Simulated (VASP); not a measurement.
# A VASP study of InBi (SCAN): structure first, properties next, part 2 of 5

Aim: relax InBi with SCAN, compute its properties on that cell and hold them against experiment. Left out of this account: 2 further runs (phonons: its modes failed a check; bands with SCAN: it diverged and was aborted). The start is a cell from a database of measured crystal structures.

VASP 6.6.1, plane waves and PAW; the level of theory is named at each step.

Still holding for the runs below: The k-mesh is coarse for a metal.

So far. Step 2 (Relaxing cell and atoms (SCAN)): It ends with a largest force of 0.004 eV/Å and a pressure of 0.00 GPa. The volume lies +0.8 % from that of the database's start. The relaxed cell has a = 4.942, c = 4.932 Å (conventional setting).

**3. Single point with fields (SCAN)**

Level of this step: SCAN; plane waves and PAW (In_d, Bi_d) (VASP).

A single point on the relaxed cell gives a clean self-consistent state, with density, ELF and potential written out.

INCAR

```
SYSTEM = InBi
PREC = Accurate
ENCUT = 400
EDIFF = 1E-06
NELM = 100
ISMEAR = 1
SIGMA = 0.2
LREAL = .FALSE.
ALGO = Normal
METAGGA = SCAN
LASPH = .TRUE.
NBANDS = 34
LORBIT = 11
LWAVE = .FALSE.
LCHARG = .TRUE.
ISIF = 2
LELF = .TRUE.
LVHAR = .TRUE.
```

POSCAR

```
InBi
1.0
    4.9420146571      0.0000000000      0.0000000000
    0.0000000000      4.9420146571      0.0000000000
    0.0000000000      0.0000000000      4.9318396706
In Bi
2 2
Direct
    0.0000000000      0.0000000000      0.0000000000
    0.5000000000      0.5000000000      0.0000000000
    0.0000000000      0.5000000000      0.3806499564
    0.5000000000      0.0000000000      0.6193500436
```

KPOINTS

```
Automatic mesh
0
Gamma
5 5 5
0 0 0
```

PAW data sets: In_d and Bi_d (PBE family, release 64).

Run with:

```sh
> mpirun -np 4 vasp_std
```

Output:

```text
[banner, memory and clock lines left out]
running    4 mpi-ranks, on    1 nodes
 distrk:  each k-point on    4 cores,    1 groups
 distr:  one band on    1 cores,    4 groups

 POSCAR found type information on POSCAR InBi
 POSCAR found :  2 types and       4 ions
 [... a notice as in an earlier step ...]

 LDA part: xc-table for (None), standard interpolation
|                                                                             |
|           W    W    AA    RRRRR   N    N  II  N    N   GGGG   !!!           |
|           W    W   A  A   R    R  NN   N  II  NN   N  G    G  !!!           |
|           W    W  A    A  R    R  N N  N  II  N N  N  G       !!!           |
|           W WW W  AAAAAA  RRRRR   N  N N  II  N  N N  G  GGG   !            |
|           WW  WW  A    A  R   R   N   NN  II  N   NN  G    G                |
|           W    W  A    A  R    R  N    N  II  N    N   GGGG   !!!           |
|                                                                             |
|     The number of bands has been changed from the values supplied in        |
|     The orbitals not found in the WAVECAR file will be initialized with     |
|     random numbers, which is usually adequate. For correlated               |
|     calculations, however, you should redo the groundstate calculation.     |
|     I found NBANDS = 34. Now, NBANDS = 36.                                  |
|                                                                             |

 POSCAR, INCAR and KPOINTS ok, starting setup
 FFT: planning ... GRIDC
 FFT: planning ... GRID_SOFT
 FFT: planning ... GRID
 WAVECAR not read
 entering main loop
       N       E                     dE             d eps       ncg     rms          rms(c)
DAV:   1     0.376116891749E+03    0.37612E+03   -0.24804E+04  1300   0.175E+03
DAV:   2    -0.167671341290E+03   -0.54379E+03   -0.53573E+03  1308   0.489E+02
DAV:   3    -0.231812478723E+03   -0.64141E+02   -0.63477E+02  1484   0.199E+02
DAV:   4    -0.234671000021E+03   -0.28585E+01   -0.28547E+01  1524   0.459E+01
DAV:   5    -0.234826986537E+03   -0.15599E+00   -0.15597E+00  2032   0.893E+00    0.385E+00
DAV:   6    -0.223902488120E+03    0.10924E+02   -0.49818E+00  1560   0.304E+01    0.188E+00
DAV:   7    -0.223891870326E+03    0.10618E-01   -0.47844E-01  1348   0.493E+00    0.138E+00
DAV:   8    -0.223887954053E+03    0.39163E-02   -0.85811E-02  1416   0.232E+00    0.700E-01
DAV:   9    -0.223901383614E+03   -0.13430E-01   -0.72036E-02  1380   0.179E+00    0.364E-01
DAV:  10    -0.223900708636E+03    0.67498E-03   -0.15464E-02  1644   0.697E-01    0.644E-01
DAV:  11    -0.223898479423E+03    0.22292E-02   -0.39471E-03  1588   0.452E-01    0.848E-01
DAV:  12    -0.223899483355E+03   -0.10039E-02   -0.10458E-02  1332   0.686E-01    0.142E+00
DAV:  13    -0.223902626203E+03   -0.31428E-02   -0.21130E-02  1340   0.118E+00    0.298E+00
DAV:  14    -0.223901937104E+03    0.68910E-03   -0.12316E-01  1384   0.268E+00    0.144E-01
DAV:  15    -0.223899428148E+03    0.25090E-02   -0.12647E-02  1428   0.762E-01    0.752E-01
DAV:  16    -0.223899431140E+03   -0.29917E-05   -0.13135E-03  1532   0.266E-01    0.467E-01
DAV:  17    -0.223899119244E+03    0.31190E-03   -0.51573E-04  1344   0.146E-01    0.358E-01
DAV:  18    -0.223899011293E+03    0.10795E-03   -0.41750E-04  1348   0.164E-01    0.173E-01
DAV:  19    -0.223899033617E+03   -0.22325E-04   -0.26665E-04  1492   0.121E-01    0.154E-02
DAV:  20    -0.223899037370E+03   -0.37523E-05   -0.81354E-05  1332   0.570E-02    0.193E-02
DAV:  21    -0.223899048621E+03   -0.11251E-04   -0.35113E-05  1328   0.376E-02    0.606E-03
DAV:  22    -0.223899053433E+03   -0.48119E-05   -0.28605E-05  1324   0.339E-02    0.187E-02
DAV:  23    -0.223899060094E+03   -0.66613E-05   -0.43172E-06  1032   0.126E-02    0.143E-02
DAV:  24    -0.223899072133E+03   -0.12039E-04   -0.41986E-06  1124   0.164E-02    0.110E-02
DAV:  25    -0.223899071349E+03    0.78402E-06   -0.27448E-06  1032   0.119E-02
   1 F= -.22389907E+03 E0= -.22389998E+03  d E =0.273374E-02
```

Wall time 28 s (4 MPI ranks of Intel Xeon 6975P-C (Granite Rapids), shared host); peak memory 0.56 GiB; 1.8 min of CPU time.

OUTCAR, selected parts (step 3):

```text
  LATTYP: Found a simple tetragonal cell.
 ALAT       =     4.9420146571
 C/A-ratio  =     0.9979411258

 Found     18 irreducible k-points:

   k-points           NKPTS =     18   k-points in BZ     NKDIM =     18   number of bands    NBANDS=     36

   dimension x,y,z NGX =    32 NGY =   32 NGZ =   32
   dimension x,y,z NGXF=    64 NGYF=   64 NGZF=   64

   ENCUT  =  400.0 eV  29.40 Ry    5.42 a.u.   8.06  8.06  8.04*2*pi/ulx,y,z

   NELECT =      56.0000    total number of electrons

 E-fermi :   6.5199

 k-point     1 :       0.0000    0.0000    0.0000
  band No.  band energies     occupation
    ...
     23       1.9729      2.00000
     24       3.2513      2.00000
     25       3.2513      2.00000
     26       4.0148      2.00000
     27       4.8230      2.00000
     28       7.4989     -0.00000
     29       7.6935     -0.00000
     30       7.6935     -0.00000
     31      10.0963     -0.00000
     32      10.0963     -0.00000
    ...

 k-point     2 :       0.2000    0.0000    0.0000
  band No.  band energies     occupation
    ...
     24       2.1590      2.00000
     25       3.5445      2.00000
     26       4.7092      2.00000
     27       5.8646      2.00004
     28       6.0943      2.01035
     29       7.0012     -0.00348
     30       8.8498     -0.00000
     31       9.0432     -0.00000
     32       9.9158     -0.00000
     33      10.3530     -0.00000
    ...

  Total       -0.0955854     -0.0955854      0.1607214      0.0000000     -0.0000000      0.0000000
  in kB       -1.2714081     -1.2714081      2.1378013      0.0000000     -0.0000000      0.0000000
  external PRESSURE =      -0.1350050 kB  Pullay stress =       0.0000000 kB

  energy-cutoff  :      400.00
  volume of cell :      120.45
      direct lattice vectors                 reciprocal lattice vectors
     4.942014657  0.000000000  0.000000000     0.202346628  0.000000000  0.000000000
     0.000000000  4.942014657  0.000000000     0.000000000  0.202346628  0.000000000
     0.000000000  0.000000000  4.931839671     0.000000000  0.000000000  0.202764093

 POSITION                                       TOTAL-FORCE (eV/Angst)
 -----------------------------------------------------------------------------------
      0.00000      0.00000      0.00000         0.000000     -0.000000      0.000000
      2.47101      2.47101      0.00000         0.000000      0.000000      0.000000
      0.00000      2.47101      1.87730        -0.000000     -0.000000     -0.003521
      2.47101      0.00000      3.05454         0.000000      0.000000      0.003521
 -----------------------------------------------------------------------------------
    total drift:                                0.000000     -0.000000     -0.000000

  FREE ENERGIE OF THE ION-ELECTRON SYSTEM (eV)
  ---------------------------------------------------
  free  energy   TOTEN  =      -223.8990713488 eV

  energy  without entropy=     -223.9018050845  energy(sigma->0) =     -223.89998259

[... 4 parts as in an earlier step ...]

[... 6 further parts left out ...]
```

This step gave:

```
SCF cycles              : 25
bands                   : 36
free energy (TOTEN)     : -223.8991 eV
energy at zero smearing : -223.9000 eV
Fermi energy            : 6.520 eV
pressure                : -0.01350 GPa
```

Valence electrons inside each PAW sphere by angular momentum. Sphere charges, by row:

| atom | s (e) | p (e) | d (e) | tot (e) |
| --- | --- | --- | --- | --- |
| In1 | 0.973 | 0.536 | 9.851 | 11.36 |
| In2 | 0.973 | 0.536 | 9.851 | 11.36 |
| Bi3 | 1.561 | 1.338 | 9.909 | 12.81 |
| Bi4 | 1.561 | 1.338 | 9.909 | 12.81 |

ELF in the ac plane at fractional y = 0.000, with atoms of In and Bi within 0.2 Å of it. It is the smooth field of the valence electrons, not physical close to the nuclei.

Ten even steps from '_' (0.03) to '@' (0.57), each cell a mean:
```
__..==++++++++++++++++++--__
--==++++##************++++==
++++++####%%%%%%%%####**++++
====**##%%%%====**@@##**++==
::--++##@@**==**--@@%%**==::
__..==##@@%%====++@@%%**::__
____::**%%@@%%%%@@@@##==..__
......--##%%@@@@@@%%**::....
--::....--**%%%%##++::..::--
====--::..::------....::--==
++++==--..__________::==++++
__::++==--..______::--++==..
::__======--::::::--==++::__
```
Columns run along a (4.9 Å), rows up along c (4.9 Å). Atoms in or near the plane, at fractional coordinates: In at (0.00, 0.00), Bi at (0.50, 0.62).

Electrostatic potential energy in the ac plane at fractional y = 0.000, with atoms of In and Bi within 0.2 Å of it. With pseudopotentials it is smooth inside the atoms' cores, unlike the true potential.

Values in eV, 13 rows by 14 columns, each cell a mean:
```
-90 -71 -34  -5   1   2   1   1   2   2  -1 -14 -51 -83
-53 -37 -13  -2   0  -2  -4  -5  -3  -1   0  -4 -23 -47
-12  -6  -2  -1  -3 -17 -36 -42 -29  -9  -2  -1  -3  -9
  0   1   1  -1 -13 -51 -80 -86 -71 -32  -5   0   1   1
  3   3   2  -2 -21 -69 -93 -95 -88 -47  -9   0   2   3
  4   3   2  -1 -17 -60 -89 -92 -80 -39  -6   1   3   4
  4   4   3   1  -5 -29 -53 -60 -45 -16  -2   2   3   4
  3   3   3   2   0  -5 -12 -14  -9  -2   1   3   3   3
  2   2   3   3   2   1   0   0   1   2   3   3   2   2
 -3  -1   1   2   3   3   3   3   3   3   3   1   0  -2
-31 -20  -6   0   2   3   4   4   4   3   1  -1 -11 -26
-76 -57 -24  -3   1   3   4   4   3   3   0  -9 -39 -68
-95 -79 -39  -6   1   3   3   3   3   2  -1 -18 -58 -90
```
Columns run along a (4.9 Å; values clipped at the 3rd and 97th percentile), rows up along c (4.9 Å). Atoms in or near the plane, at fractional coordinates: In at (0.00, 0.00), Bi at (0.50, 0.62).

Valence density in the ac plane at fractional y = 0.000, with atoms of In and Bi within 0.2 Å of it. It is the smooth field of the valence electrons, not physical close to the nuclei.

Values in e/Å³, 13 rows by 14 columns, each cell a mean:
```
 8  5  1  0  0  0  0  0  0  0  0  1  2  7
 3  1  1  0  0  0  0  0  0  0  0  0  1  2
 0  0  0  0  0  1  1  2  1  0  0  0  0  0
 0  0  0  0  1  2  4  5  3  1  0  0  0  0
 0  0  0  0  1  3  8  9  6  2  0  0  0  0
 0  0  0  0  1  3  6  7  4  1  0  0  0  0
 0  0  0  0  0  1  2  3  2  1  0  0  0  0
 0  0  0  0  0  0  1  1  0  0  0  0  0  0
 0  0  0  0  0  0  0  0  0  0  0  0  0  0
 0  0  0  0  0  0  0  0  0  0  0  0  0  0
 1  1  0  0  0  0  0  0  0  0  0  0  0  1
 5  3  1  0  0  0  0  0  0  0  0  0  2  4
11  6  2  0  0  0  0  0  0  0  0  1  3  8
```
Columns run along a (4.9 Å), rows up along c (4.9 Å). Atoms in or near the plane, at fractional coordinates: In at (0.00, 0.00), Bi at (0.50, 0.62).

In this run the pressure is -0.01 GPa, small enough to go on.

(Continued in part 3 of 5.)

[Lines on the potential files, build, host, timing and source positions are cut from VASP's logs without a mark.]

[Logs are printed without paths, hosts, clocks, repeated set-up lines and the standing remarks that a program may print on its own settings, such as how far it seeks lower states.]

[Hosts, paths, dates, database ids (printed as entryN), source tags and the programs' standing remarks are cut or masked in the printed files.]

[A measured line is paired with the nearest computed mode of its activity, which favours agreement.]

[In band tables of VASP the shares of atoms and orbitals are scaled to a sum of 1 inside the atoms' spheres.]
